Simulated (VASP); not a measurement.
# CuS (Fm-3m) in VASP: single point with r2SCAN

Aim: the single point of CuS with r2SCAN.

Program: VASP 6.6.1. These are calculated values, not measurements. Logs are shortened: lines on timing, memory, paths and dates and some standing lists are left out, and cuts for length are marked.

**1. The cell of the first run**

It takes space group Fm-3m (No. 225, cubic). The conventional cell has a = 4.977 Å, b = 4.977 Å, c = 4.977 Å, α = 90.00°, β = 90.00°, γ = 90.00°. Within 3.3 Å of S (site symmetry m-3m) lie 6 Cu at 2.49 Å. Within 3.3 Å of Cu (site symmetry m-3m) lie 6 S at 2.49 Å.

**2. Single point, r2SCAN**

Contents of POSCAR:

```
CuS
1.0
    0.0000000000      2.4886960000      2.4886960000
    2.4886960000      0.0000000000      2.4886960000
    2.4886960000      2.4886960000      0.0000000000
S Cu
1 1
Direct
    0.5000000000      0.5000000000      0.5000000000
    0.0000000000      0.0000000000      0.0000000000
```

Contents of INCAR.step1:

```
SYSTEM = CuS
PREC = Accurate
ENCUT = 660
ISMEAR = -1
SIGMA = 0.1
LREAL = .FALSE.
LASPH = .TRUE.
NELM = 120
NBANDS = 16
GGA = PE
ALGO = Normal
EDIFF = 1E-5
LWAVE = .TRUE.
LCHARG = .FALSE.
GGA_COMPAT = .FALSE.
```

Contents of INCAR.step2:

```
SYSTEM = CuS
PREC = Accurate
ENCUT = 660
EDIFF = 1E-6
ISMEAR = -1
SIGMA = 0.1
LREAL = .FALSE.
LASPH = .TRUE.
NELM = 120
ALGO = Normal
ISIF = 2
LWAVE = .FALSE.
LCHARG = .FALSE.
METAGGA = R2SCAN
LMIXTAU = .TRUE.
NBANDS = 16
ISTART = 1
GGA_COMPAT = .FALSE.
```

Contents of KPOINTS:

```
regular mesh
0
G
  12 12 12
  0 0 0
```

Potentials or basis: VASP PAW PBE potentials, release 64 (S, Cu).

Launch:

```
cat potpaw_PBE.64/S/POTCAR potpaw_PBE.64/Cu/POTCAR > POTCAR
cp INCAR.step1 INCAR
mpirun -np 1 vasp_std > vasp.out
cp INCAR.step2 INCAR
mpirun -np 1 vasp_std > vasp.out
```

OUTCAR:

```text
SYSTEM = CuS
   PREC = Accurate
   ENCUT = 660
   EDIFF = 1E-6
   ISMEAR = -1
   LREAL = .FALSE.
   LASPH = .TRUE.
   NELM = 120
   ISIF = 2
   METAGGA = R2SCAN
   ISTART = 1

 ion  position               nearest neighbor table
   1  0.500  0.500  0.500-   2 2.49   2 2.49   2 2.49   2 2.49   2 2.49   2 2.49
   2  0.000  0.000  0.000-   1 2.49   1 2.49   1 2.49   1 2.49   1 2.49   1 2.49

  LATTYP: Found a face centered cubic cell.
 ALAT       =     4.9773920000

  Lattice vectors:

 A1 = (   0.0000000000,   2.4886960000,   2.4886960000)
 A2 = (   2.4886960000,   0.0000000000,   2.4886960000)
 A3 = (   2.4886960000,   2.4886960000,   0.0000000000)

Analysis of symmetry for initial positions (statically):
=====================================================================
 Subroutine PRICEL returns:
 Original cell was already a primitive cell.

 Routine SETGRP: Setting up the symmetry group for a
 face centered cubic supercell.

 Subroutine GETGRP returns: Found 48 space group operations
 (whereof 48 operations were pure point group operations)
 out of a pool of 48 trial point group operations.

The static configuration has the point symmetry O_h .

Analysis of symmetry for dynamics (positions and initial velocities):
=====================================================================
 Subroutine PRICEL returns:
 Original cell was already a primitive cell.

 Routine SETGRP: Setting up the symmetry group for a
 face centered cubic supercell.

 Subroutine GETGRP returns: Found 48 space group operations
 (whereof 48 operations were pure point group operations)
 out of a pool of 48 trial point group operations.

The dynamic configuration has the point symmetry O_h .

 Subroutine INISYM returns: Found 48 space group operations
 (whereof 48 operations are pure point group operations),
 and found     1 'primitive' translations

----------------------------------------------------------------------------------------

                                     Primitive cell

  volume of cell :      30.8280

  direct lattice vectors                    reciprocal lattice vectors
     0.000000000  2.488696000  2.488696000    -0.200908428  0.200908428  0.200908428
     2.488696000  0.000000000  2.488696000     0.200908428 -0.200908428  0.200908428
     2.488696000  2.488696000  0.000000000     0.200908428  0.200908428 -0.200908428

  length of vectors
     3.519547636  3.519547636  3.519547636     0.347983604  0.347983604  0.347983604

  position of ions in fractional coordinates (direct lattice)
     0.500000000  0.500000000  0.500000000
     0.000000000  0.000000000  0.000000000

  ion indices of the primitive-cell ions
   primitive index   ion index
                 1           1
                 2           2

----------------------------------------------------------------------------------------

 KPOINTS: regular mesh

Automatic generation of k-mesh.
 Grid dimensions read from file:
 generate k-points for:   12   12   12

 Generating k-lattice:

  Cartesian coordinates                     Fractional coordinates (reciprocal lattice)
    -0.016742369  0.016742369  0.016742369     0.083333333  0.000000000  0.000000000
     0.016742369 -0.016742369  0.016742369     0.000000000  0.083333333  0.000000000
     0.016742369  0.016742369 -0.016742369     0.000000000  0.000000000  0.083333333

  Length of vectors
     0.028998634  0.028998634  0.028998634

  Shift w.r.t. Gamma in fractional coordinates (k-lattice)
     0.000000000  0.000000000  0.000000000

 Subroutine IBZKPT returns following result:
 ===========================================

 Found     72 irreducible k-points:

 Following reciprocal coordinates:
            Coordinates               Weight
  0.000000  0.000000  0.000000      1.000000
  0.083333  0.000000  0.000000      8.000000
  0.166667  0.000000  0.000000      8.000000
  0.250000  0.000000  0.000000      8.000000
  0.333333  0.000000  0.000000      8.000000
  0.416667  0.000000  0.000000      8.000000
[... 16 lines left out ...]
  0.500000  0.166667  0.000000     24.000000
 -0.416667  0.166667  0.000000     24.000000
 [... further k-points ...]
   k-points           NKPTS =     72   k-points in BZ     NKDIM =     72   number of bands    NBANDS=     16
   number of dos      NEDOS =    301   number of ions     NIONS =      2
   total plane-waves  NPLWV =  27000
   dimension x,y,z NGX =    30 NGY =   30 NGZ =   30
   dimension x,y,z NGXF=    60 NGYF=   60 NGZF=   60
   ions per type =               1   1
   NGX,Y,Z   is equivalent  to a cutoff of  14.17, 14.17, 14.17 a.u.
   NGXF,Y,Z  is equivalent  to a cutoff of  28.34, 28.34, 28.34 a.u.
 SYSTEM =  CuS
   PREC   = accura    normal or accurate (medium, high low for compatibility)
   ISTART =      1    job   : 0-new  1-cont  2-samecut
   ICHARG =      0    charge: 1-file 2-atom 10-const
   ISPIN  =      1    spin polarized calculation?
   LNONCOLLINEAR =      F non collinear calculations
   LSORBIT =      F    spin-orbit coupling
   LASPH  =      T    aspherical Exc in radial PAW
   ENCUT  =  660.0 eV  48.51 Ry    6.96 a.u.   7.37  7.37  7.37*2*pi/ulx,y,z
   NELM   =    120;   NELMIN=  2; NELMDL=  0     # of ELM steps
   EDIFF  = 0.1E-05   stopping-criterion for ELM
   LREAL  =      F    real-space projection
   EDIFFG = 0.1E-04   stopping-criterion for IOM
   NSW    =      0    number of steps for IOM
   IBRION =     -1    ionic relax: 0-MD 1-quasi-New 2-CG
   NFREE  =      0    steps in history (QN), initial steepest desc. (CG)
   ISIF   =      2    stress and relaxation
   ISYM   =      2    0-nonsym 1-usesym 2-fastsym
   POTIM  = 0.5000    time-step for ionic-motion
   TEBEG  =    0.0;   TEEND  =   0.0 temperature during run
   PSTRESS=    0.0 pullay stress
   NELECT =      17.0000    total number of electrons
   NUPDOWN=      -1.0000    fix difference up-down
   EMIN   =  10.00;   EMAX   =-10.00  energy-range for DOS
   EFERMI =   0.00;   METHOD = LEGACY
   ISMEAR =    -1;   SIGMA  =   0.10  broadening in eV -4-tet -1-fermi 0-gaus
   EFERMI_NEDOS =   21; number of points for ismear=-14 and -15
   IALGO  =     38    algorithm
   IMIX   =      4    mixing-type and parameters
     AMIX     =   0.40;   BMIX     =  1.00
     AMIX_MAG =   1.60;   BMIX_MAG =  1.00
  volume/ion in A,a.u.               =      15.41       104.02
  Fermi-wavevector in a.u.,A,eV,Ry     =   1.342485  2.536928 24.521300  1.802265
  Thomas-Fermi vector in A             =   2.470635
   LORBIT       =      0    0 simple, 1 ext, 2 COOP (PROOUT), +10 PAW based schemes
   METAGGA = R2SCAN    functional components
   LHFCALC =     F    Hartree Fock is set to
   AEXX    =    0.0000 exact exchange contribution
   IVDW    =     0    specifies the selected vdW correction
   LEPSILON=     F    determine dielectric tensor
   LRPA    =     F    only Hartree local field effects (RPA)
 non-spin polarized calculation
  energy-cutoff  :      660.00
  volume of cell :       30.83
 maximum number of plane-waves:      1243
 NGX is ok and might be reduce to    30
   NGX = 15   NGY = 15   NGZ = 15

 number of electron      16.9999989 magnetization

 Free energy of the ion-electron system (eV)
  ---------------------------------------------------
  ext. energy  EPLUGINS =         0.00000000
  ---------------------------------------------------
  free energy    TOTEN  =       -19.16149891 eV

  energy without entropy =      -19.12154253  energy(sigma->0) =      -19.14152072

 E-fermi :   5.8734     XC(G=0): -11.7206

 val. band max:        5.8400613879   @ k =   0.3333   0.0833   0.0000
 cond. band min:       5.8793556627   @ k =  -0.3333   0.0833   0.0000
 fundamental gap:      0.0392942748
 Fermi energy:         5.8733552924

 k-point     1 :       0.0000    0.0000    0.0000
  band No.  band energies     occupation
      1      -9.0147      2.00000
      2       3.1395      2.00000
      3       3.1395      2.00000
      4       3.1395      2.00000
      5       3.1728      2.00000
      6       3.1728      2.00000
[... 8 lines left out ...]
     15      19.4187      0.00000
     16      19.7022      0.00000

 k-point     2 :       0.0833    0.0000    0.0000
  band No.  band energies     occupation
      1      -8.9293      2.00000
      2       3.0103      2.00000
      3       3.0103      2.00000
      4       3.0316      2.00000
      5       3.1680      2.00000
      6       3.1680      2.00000
[... 8 lines left out ...]
     15      18.1868      0.00000
     16      19.9376      0.00000

 k-point     3 :       0.1667    0.0000    0.0000
  band No.  band energies     occupation
      1      -8.6821      2.00000
      2       2.4784      2.00000
      3       2.6731      2.00000
      4       2.6731      2.00000
      5       3.2318      2.00000
      6       3.2318      2.00000
[... 8 lines left out ...]
     15      17.5833      0.00000
     16      19.5813      0.00000

 k-point     4 :       0.2500    0.0000    0.0000
  band No.  band energies     occupation
      1      -8.3032      2.00000
      2       1.3891      2.00000
      3       2.3217      2.00000
      4       2.3217      2.00000
      5       3.3218      2.00000
      6       3.3218      2.00000
[... 8 lines left out ...]
     15      18.1636      0.00000
     16      19.3376      0.00000
[... 324 lines left out ...]
 k-point    22 :       0.4167    0.1667    0.0000
  band No.  band energies     occupation
      1      -7.5392      2.00000
      2       0.1229      2.00000
      3       1.8119      2.00000
      4       2.1420      2.00000
      5       3.3323      2.00000
      6       3.5028      2.00000
[... 8 lines left out ...]
     15      21.1760      0.00000
     16      22.1856      0.00000

 k-point    23 :       0.5000    0.1667    0.0000
  band No.  band energies     occupation
      1      -7.2488      2.00000
      2      -0.3980      2.00000
      3       1.6249      2.00000
      4       1.9368      2.00000
      5       3.4322      2.00000
      6       3.5258      2.00000
[... 8 lines left out ...]
     15      21.2355      0.00000
     16      23.1759      0.00000

 k-point    24 :      -0.4167    0.1667    0.0000
  band No.  band energies     occupation
      1      -7.1996      2.00000
      2      -0.4932      2.00000
      3       1.6163      2.00000
      4       1.8422      2.00000
      5       3.4974      2.00000
      6       3.4989      2.00000
[... 8 lines left out ...]
     15      20.3879      0.00000
     16      22.6369      0.00000

 [... further k-points ...]

------------------------ aborting loop because EDIFF is reached ----------------------------------------

  FORCE on cell =-STRESS in cart. coord.  units (eV):
  Direction    XX          YY          ZZ          XY          YZ          ZX
  --------------------------------------------------------------------------------------
  -------------------------------------------------------------------------------------
  Total       -1.3192434     -1.3192434     -1.3192434      0.0000000      0.0000000     -0.0000000
  in kB      -68.5630255    -68.5630255    -68.5630255      0.0000000      0.0000000     -0.0000000
  external PRESSURE =     -68.5630255 kB  Pullay stress =       0.0000000 kB

 VOLUME and BASIS-vectors are now :
 -----------------------------------------------------------------------------
  energy-cutoff  :      660.00
  volume of cell :       30.83
      direct lattice vectors                 reciprocal lattice vectors
     0.000000000  2.488696000  2.488696000    -0.200908428  0.200908428  0.200908428
     2.488696000  0.000000000  2.488696000     0.200908428 -0.200908428  0.200908428
     2.488696000  2.488696000  0.000000000     0.200908428  0.200908428 -0.200908428

 POSITION                                       TOTAL-FORCE (eV/Angst)
 -----------------------------------------------------------------------------------
      2.48870      2.48870      2.48870        -0.000000      0.000000      0.000000
      0.00000      0.00000      0.00000         0.000000     -0.000000     -0.000000
 -----------------------------------------------------------------------------------
    total drift:                               -0.000000      0.000000      0.000000

  FREE ENERGIE OF THE ION-ELECTRON SYSTEM (eV)
  ---------------------------------------------------
  free  energy   TOTEN  =       -19.1614989133 eV

  energy  without entropy=      -19.1215425302  energy(sigma->0) =      -19.14152072
```

Wall time 3.9 min (1 thread of Intel Xeon 8481C, shared host); peak memory 0.2 GiB.

Results:

```yaml
Free_energy: -19.1615 eV
Pressure: -6.9 GPa
Band_gap_on_the_k_mesh: zero (an odd number of electrons rules out a gap without spin polarisation)
```

Caveat: the cell stands under tension; the PAW data sets were made with another functional, which shifts forces and pressure a little; an odd number of electrons without spin polarisation forces a metal; a magnetic or distorted state may lie lower.

The gap in the log of VASP goes by the Fermi energy; the results here count the filled bands.